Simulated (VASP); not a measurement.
Consider the following.

```yaml
crystal:
  lattice:
    - [0.00000, 2.06004, 2.06004]
    - [2.06004, 0.00000, 2.06004]
    - [2.06004, 2.06004, 0.00000]
  atoms:
    - { symbol: V, position: [0.00000, 0.00000, 0.00000] }
    - { symbol: N, position: [0.50000, 0.50000, 0.50000] }
```

Method: PBE GGA, VASP's PBE PAW potentials (set 64) (plane waves; VASP). Run with 600 eV cut-off, 14×14×14 Γ-centred mesh, first-order Methfessel-Paxton smearing of 0.10 eV, potentials V_sv N.

Stress in GPa, positive for a compressed cell; the cube axes lie along x, y and z, and the ions stay on their sites.

| strain | σxx | σyy | σzz |
|---|---|---|---|
| none | -0.17 | -0.17 | -0.17 |
| εxx = -0.5 %, εzz = -0.5 % | 3.80 | 1.64 | 3.80 |
| εzz = -2.0 % | 3.23 | 3.23 | 13.89 |
| εxx = -1.5 %, εzz = -1.5 % | 12.38 | 5.64 | 12.38 |

Fit C11 and C12 to these rows, and predict the stress for εxx = -4.0 %, εzz = -4.0 %.

Least squares on Δσ_i = −C11 ε_i − C12 (ε_j + ε_k) over all components shown gives C11 = 677 GPa and C12 = 177 GPa, and so σxx, σyy, σzz = 33.97, 13.96, 33.97 GPa. The run gave 40.01, 15.41, 40.01 GPa; the difference holds the non-linear terms and numerical noise.

Left out are shears, moved atoms, failed runs and, from the fit, strains over 2.5 %.

The compound is VN in the rock salt structure, which distorts at low temperature. The run is not spin-polarised, so no magnetic state was tried. VASP warned that the highest band is occupied, so more bands are needed.
